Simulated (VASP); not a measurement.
All values below come from LDA (Ceperley-Alder, Perdew-Zunger), VASP's LDA PAW potentials (set 64) (plane waves; VASP).

Input for VASP

INCAR:
```
! general
SYSTEM  = Te
PREC    = Accurate
ENCUT   = 500   ! plane-wave cut-off (eV)
LREAL   = F
LASPH   = T

! electronic loop
EDIFF   = 1E-6   ! SCF stop (eV)
NELM    = 100   ! most electronic steps
ALGO    = Normal   ! blocked Davidson
LMAXMIX = 4   ! l cut-off of mixed one-centre charges

! smearing
ISMEAR  = 0   ! Gaussian
SIGMA   = 0.05

! ions
IBRION  = 2   ! conjugate gradients
NSW     = 40   ! most ionic steps
ISIF    = 3   ! ions, shape and volume
EDIFFG  = -0.02   ! ionic stop
PSTRESS = 100

! output
LWAVE   = F
LCHARG  = F
```

KPOINTS:
```
kpoints
0
Gamma
  6 6 4
0 0 0
```

File POSCAR:
```
Te
1
    2.0384851291    -3.5307591881     0.0000000000
    2.0384851291     3.5307591881    -0.0000000000
   -0.0000000000     0.0000000000     5.9314918739
Te
3
Direct
  1.0000000000   0.3019491084   0.6666670000
  0.6980508916   0.6980508916   0.0000000000
  0.3019491084   1.0000000000   0.3333330000
```

POTCAR, in this order: Te (LDA.64 set). Program: vasp_std.

Energy and stress use the plane-wave basis of the starting cell. Unless said otherwise, spin-orbit coupling is left out, though it shifts the bands of the heavy elements here.

Task: Predict the energy per atom (σ→0), volume per atom, band gap (on the k-mesh).

Result: 
```
Quantity                                                     Value
------------------------  ----------------------------------------
energy per atom (σ→0)                               -3.670 eV/atom
band gap (on the k-mesh)  none (metal, semimetal or under 0.01 eV)
volume per atom                                      26.44 Å³/atom
```

### OSZICAR
```
...
  11 F= -.60598104E+01 E0= -.60594015E+01  d E =-.390461E-03
       N       E                     dE             d eps       ncg     rms          rms(c)
DAV:   1    -0.110117499793E+02    0.90448E-02   -0.75482E-02   644   0.167E+00    0.173E-01
DAV:   2    -0.110119399874E+02   -0.19001E-03   -0.33929E-03   739   0.390E-01    0.645E-02
DAV:   3    -0.110118935686E+02    0.46419E-04   -0.67081E-05   694   0.593E-02    0.366E-02
DAV:   4    -0.110118778164E+02    0.15752E-04   -0.27426E-05   714   0.284E-02    0.354E-02
DAV:   5    -0.110118777752E+02    0.41204E-07   -0.11308E-06   365   0.783E-03
  12 F= -.60604459E+01 E0= -.60599985E+01  d E =-.102600E-02
```

The compound is Te in the trig structure. This run relaxes it under an external pressure of 10 GPa, where real tellurium has already changed to other phases, so the compressed trigonal cell is hypothetical. Symmetry was kept, so distortions that lower it aren't found. The k-mesh is coarse (spacing up to 0.31 per Å, 2π included), so the numbers may not be converged in it.
